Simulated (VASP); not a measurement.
Level of theory: r2SCAN meta-GGA, VASP's PBE PAW potentials (set 64) (plane waves; VASP).

The input files of a VASP run:

KPOINTS:
```
Automatic mesh
0
Gamma
7 7 7
0 0 0
```

### POSCAR
```
Mg2Sn
1.0
  0.0000000000   3.3722823566   3.3722823566
  3.3722823566   0.0000000000   3.3722823566
  3.3722823566   3.3722823566   0.0000000000
Mg Sn
2 1
Cart
  1.6861411783   1.6861411783   1.6861411783
  5.0584235349   5.0584235349   5.0584235349
  0.0000000000   0.0000000000   0.0000000000
```

**INCAR**
```
# general
SYSTEM  = Mg2Sn
PREC    = Accurate
ENCUT   = 520
LREAL   = .FALSE.
LASPH   = .TRUE.

# electronic loop
EDIFF   = 1E-6
NELM    = 100
ALGO    = Normal
LMAXMIX = 4
LMIXTAU = .TRUE.

# smearing
ISMEAR  = 1
SIGMA   = 0.1

# functional
METAGGA = R2SCAN

# ions
IBRION  = 2
NSW     = 60
ISIF    = 3
EDIFFG  = -0.02

# output
LWAVE   = .FALSE.
LCHARG  = .FALSE.
```

POTCAR, in this order: Mg Sn_d (PBE.64 set). Program: vasp_std.

What VASP printed:

File OUTCAR:
```
 ion  position               nearest neighbor table
   1  0.250  0.250  0.250-   3 2.92   3 2.92   3 2.92   3 2.92   2 3.37   2 3.37   2 3.37   2 3.37
                             2 3.37   2 3.37
   2  0.750  0.750  0.750-   3 2.92   3 2.92   3 2.92   3 2.92   1 3.37   1 3.37   1 3.37   1 3.37
                             1 3.37   1 3.37
   3  0.000  0.000  0.000-   1 2.92   2 2.92   2 2.92   2 2.92   2 2.92   1 2.92   1 2.92   1 2.92
  LATTYP: Found a face centered cubic cell.
 ALAT       =     6.7445647132
 Subroutine PRICEL returns:
 Original cell was already a primitive cell.
 Subroutine GETGRP returns: Found 48 space group operations
The static configuration has the point symmetry O_h .
The dynamic configuration has the point symmetry O_h .
 Subroutine INISYM returns: Found 48 space group operations
 Subroutine IBZKPT returns following result:
 Found     20 irreducible k-points:

 Following reciprocal coordinates:
            Coordinates               Weight
  0.000000  0.000000  0.000000      1.000000
  0.142857  0.000000  0.000000      8.000000
  0.285714  0.000000  0.000000      8.000000
  0.428571  0.000000  0.000000      8.000000
  0.142857  0.142857  0.000000      6.000000
  0.285714  0.142857  0.000000     24.000000
...
```

OSZICAR:
```
       N       E                     dE             d eps       ncg     rms          rms(c)
DAV:   1     0.628180953254E+02    0.62818E+02   -0.88231E+03   525   0.149E+03
DAV:   2    -0.289224024955E+02   -0.91740E+02   -0.89525E+02   520   0.320E+02
DAV:   3    -0.360964282594E+02   -0.71740E+01   -0.70373E+01   663   0.887E+01
DAV:   4    -0.362760990125E+02   -0.17967E+00   -0.17962E+00   585   0.150E+01
DAV:   5    -0.362843141372E+02   -0.82151E-02   -0.82150E-02   756   0.305E+00    0.458E+00
DAV:   6    -0.338826080829E+02    0.24017E+01   -0.98453E-01   565   0.144E+01    0.217E+00
DAV:   7    -0.333383584952E+02    0.54425E+00   -0.68654E-01   615   0.796E+00    0.489E-01
DAV:   8    -0.338375776888E+02   -0.49922E+00   -0.40295E-01   555   0.652E+00    0.635E-01
DAV:   9    -0.338152567953E+02    0.22321E-01   -0.49444E-02   560   0.255E+00    0.226E-01
DAV:  10    -0.338207052775E+02   -0.54485E-02   -0.21526E-02   530   0.150E+00    0.877E-02
DAV:  11    -0.338198905239E+02    0.81475E-03   -0.51995E-03   530   0.106E+00    0.670E-02
DAV:  12    -0.338203822349E+02   -0.49171E-03   -0.20273E-03   560   0.526E-01    0.500E-02
DAV:  13    -0.338203898504E+02   -0.76155E-05   -0.79546E-05   650   0.564E-02    0.637E-02
DAV:  14    -0.338202704596E+02    0.11939E-03   -0.13818E-04   550   0.148E-01    0.578E-02
DAV:  15    -0.338201338150E+02    0.13664E-03   -0.76095E-05   540   0.892E-02    0.608E-02
DAV:  16    -0.338202555832E+02   -0.12177E-03   -0.14548E-04   530   0.149E-01    0.674E-02
DAV:  17    -0.338202684531E+02   -0.12870E-04   -0.74522E-06   565   0.274E-02    0.666E-02
DAV:  18    -0.338202701575E+02   -0.17045E-05   -0.81946E-07   405   0.122E-02    0.670E-02
DAV:  19    -0.338202742420E+02   -0.40844E-05   -0.22324E-06   555   0.190E-02    0.671E-02
DAV:  20    -0.338202743488E+02   -0.10684E-06   -0.36908E-08   310   0.247E-03
   1 F= -.33820274E+02 E0= -.33820349E+02  d E =-.338203E+02
       N       E                     dE             d eps       ncg     rms          rms(c)
DAV:   1    -0.338233789255E+02   -0.31047E-02   -0.68718E-02   635   0.446E+00    0.319E-01
DAV:   2    -0.338204323707E+02    0.29466E-02   -0.55140E-03   630   0.126E+00    0.141E-01
DAV:   3    -0.338198437652E+02    0.58861E-03   -0.16120E-03   733   0.641E-01    0.220E-02
DAV:   4    -0.338198535121E+02   -0.97469E-05   -0.88908E-05   520   0.908E-02    0.682E-03
DAV:   5    -0.338198342964E+02    0.19216E-04   -0.23806E-05   538   0.523E-02    0.433E-03
DAV:   6    -0.338198466511E+02   -0.12355E-04   -0.66137E-06   525   0.288E-02    0.304E-03
DAV:   7    -0.338198422992E+02    0.43519E-05   -0.38452E-06   540   0.254E-02    0.215E-03
DAV:   8    -0.338198439591E+02   -0.16598E-05   -0.15265E-06   462   0.162E-02    0.855E-04
DAV:   9    -0.338198432954E+02    0.66368E-06   -0.99931E-08   285   0.395E-03
   2 F= -.33819843E+02 E0= -.33819912E+02  d E =0.431053E-03
       N       E                     dE             d eps       ncg     rms          rms(c)
DAV:   1    -0.338214000688E+02   -0.15561E-02   -0.25616E-02   635   0.275E+00    0.182E-01
DAV:   2    -0.338203872157E+02    0.10129E-02   -0.18445E-03   625   0.727E-01    0.818E-02
DAV:   3    -0.338201805504E+02    0.20667E-03   -0.56678E-04   736   0.379E-01    0.185E-02
DAV:   4    -0.338201513435E+02    0.29207E-04   -0.34816E-05   525   0.573E-02    0.585E-03
DAV:   5    -0.338201671036E+02   -0.15760E-04   -0.13838E-05   530   0.386E-02    0.183E-03
DAV:   6    -0.338201562673E+02    0.10836E-04   -0.27921E-06   525   0.183E-02    0.128E-03
DAV:   7    -0.338201661580E+02   -0.98906E-05   -0.94316E-07   370   0.128E-02    0.934E-04
DAV:   8    -0.338201555565E+02    0.10601E-04   -0.50853E-07   290   0.876E-03    0.391E-04
DAV:   9    -0.338201556015E+02   -0.45005E-07   -0.55898E-08   275   0.323E-03
   3 F= -.33820156E+02 E0= -.33820227E+02  d E =0.118747E-03
       N       E                     dE             d eps       ncg     rms          rms(c)
DAV:   1    -0.338203350597E+02   -0.17950E-03   -0.24016E-03   635   0.839E-01    0.559E-02
DAV:   2    -0.338202405943E+02    0.94465E-04   -0.17392E-04   630   0.223E-01    0.251E-02
DAV:   3    -0.338202222697E+02    0.18325E-04   -0.52961E-05   731   0.116E-01    0.560E-03
DAV:   4    -0.338202150610E+02    0.72087E-05   -0.33219E-06   520   0.176E-02    0.180E-03
DAV:   5    -0.338202199390E+02   -0.48779E-05   -0.13440E-06   434   0.127E-02    0.577E-04
DAV:   6    -0.338202164783E+02    0.34606E-05   -0.29240E-07   290   0.617E-03    0.365E-04
DAV:   7    -0.338202183053E+02   -0.18270E-05   -0.98285E-08   275   0.440E-03    0.321E-04
DAV:   8    -0.338202163190E+02    0.19863E-05   -0.46437E-08   270   0.258E-03    0.196E-04
DAV:   9    -0.338202163820E+02   -0.63052E-07   -0.65233E-09   275   0.969E-04
   4 F= -.33820216E+02 E0= -.33820289E+02  d E =0.579668E-04
       N       E                     dE             d eps       ncg     rms          rms(c)
DAV:   1    -0.338202791918E+02   -0.62873E-04   -0.72178E-04   635   0.459E-01    0.307E-02
DAV:   2    -0.338202509969E+02    0.28195E-04   -0.52254E-05   630   0.122E-01    0.137E-02
DAV:   3    -0.338202458505E+02    0.51464E-05   -0.15915E-05   726   0.634E-02    0.308E-03
DAV:   4    -0.338202420091E+02    0.38414E-05   -0.93665E-07   360   0.969E-03    0.106E-03
DAV:   5    -0.338202447060E+02   -0.26969E-05   -0.46536E-07   345   0.648E-03    0.277E-04
DAV:   6    -0.338202428940E+02    0.18120E-05   -0.97770E-08   270   0.343E-03    0.225E-04
DAV:   7    -0.338202442705E+02   -0.13765E-05   -0.49294E-08   260   0.319E-03    0.285E-04
DAV:   8    -0.338202428186E+02    0.14519E-05   -0.26613E-08   260   0.202E-03    0.123E-04
DAV:   9    -0.338202428181E+02    0.53888E-09   -0.48649E-09   260   0.773E-04
   5 F= -.33820243E+02 E0= -.33820316E+02  d E =0.315307E-04
```

### OUTCAR
```
------------------------ aborting loop because EDIFF is reached ----------------------------------------
  FORCE on cell =-STRESS in cart. coord.  units (eV):
  Direction    XX          YY          ZZ          XY          YZ          ZX
  --------------------------------------------------------------------------------------
  Total        0.0550739      0.0550739      0.0550739     -0.0000000      0.0000000     -0.0000000
  in kB        1.1509501      1.1509501      1.1509501     -0.0000000      0.0000000     -0.0000000
  external PRESSURE =       1.1509501 kB  Pullay stress =       0.0000000 kB
  volume of cell :       76.67
      direct lattice vectors                 reciprocal lattice vectors
    -0.000000000  3.371760268  3.371760268    -0.148290495  0.148290495  0.148290495
     3.371760268  0.000000000  3.371760268     0.148290495 -0.148290495  0.148290495
     3.371760268  3.371760268 -0.000000000     0.148290495  0.148290495 -0.148290495
 POSITION                                       TOTAL-FORCE (eV/Angst)
 -----------------------------------------------------------------------------------
      1.68588      1.68588      1.68588         0.000000      0.000000     -0.000000
      5.05764      5.05764      5.05764        -0.000000     -0.000000     -0.000000
      0.00000      0.00000      0.00000         0.000000      0.000000      0.000000
 -----------------------------------------------------------------------------------
    total drift:                               -0.000000      0.000000     -0.000000
  FREE ENERGIE OF THE ION-ELECTRON SYSTEM (eV)
  ---------------------------------------------------
  free  energy   TOTEN  =       -33.8202428181 eV

  energy  without entropy=      -33.8204625718  energy(sigma->0) =      -33.82031607

 reached required accuracy - stopping structural energy minimisation
```
(Selected blocks of OUTCAR.)

### CONTCAR
```
Mg2Sn
   1.00000000000000
    -0.0000000000000000    3.3717602682927246    3.3717602682927246
     3.3717602682927246    0.0000000000000000    3.3717602682927246
     3.3717602682927246    3.3717602682927246   -0.0000000000000000
  Mg              Sn
     2     1
Direct
     0.2500000000000000    0.2500000000000000    0.2500000000000000
     0.7500000000000000    0.7500000000000000    0.7500000000000000
     0.0000000000000000    0.0000000000000000    0.0000000000000000
```

### OUTCAR
```
 val. band max:        4.2460987616   @ k =   0.0000   0.0000   0.0000

 cond. band min:       4.4969665649   @ k =   0.4286   0.4286   0.0000


 Fermi energy:         4.4077807427

 k-point     1 :       0.0000    0.0000    0.0000
  band No.  band energies     occupation
      1     -17.2080      2.00000
      2     -17.2080      2.00000
      3     -17.2080      2.00000
      4     -17.1598      2.00000
      5     -17.1598      2.00000
      6      -5.2789      2.00000
      7       4.2461      2.04458
      8       4.2461      2.04458
      9       4.2461      2.04458
     10       6.2966     -0.00000
     11       6.6542      0.00000
     12       6.6542      0.00000
     13       6.6542      0.00000

 k-point     2 :       0.1429    0.0000    0.0000
  band No.  band energies     occupation
      1     -17.2077      2.00000
      2     -17.2072      2.00000
      3     -17.2071      2.00000
      4     -17.1597      2.00000
      5     -17.1597      2.00000
      6      -5.1036      2.00000
      7       2.7331      2.00000
      8       3.9998      2.00000
      9       3.9998      2.00000
     10       6.1640     -0.00000
     11       7.0264      0.00000
     12       7.0264      0.00000
     13       7.9159      0.00000

 k-point     3 :       0.2857    0.0000    0.0000
  band No.  band energies     occupation
      1     -17.2073      2.00000
      2     -17.2054      2.00000
      3     -17.2054      2.00000
      4     -17.1594      2.00000
      5     -17.1594      2.00000
      6      -4.6174      2.00000
      7       0.8062      2.00000
      8       3.6175      2.00000
      9       3.6175      2.00000
     10       5.6849     -0.00000
     11       7.1047      0.00000
     12       7.1047      0.00000
     13       9.2960      0.00000

 k-point     4 :       0.4286    0.0000    0.0000
  band No.  band energies     occupation
      1     -17.2069      2.00000
      2     -17.2041      2.00000
      3     -17.2041      2.00000
...
```

Unless said otherwise, spin-orbit coupling is left out, though it shifts the bands of the heavy elements here.

The compound is Mg2Sn in the antifluorite structure. This run relaxes it. Symmetry was kept, so distortions that lower it aren't found. The start is the result of an earlier pass.
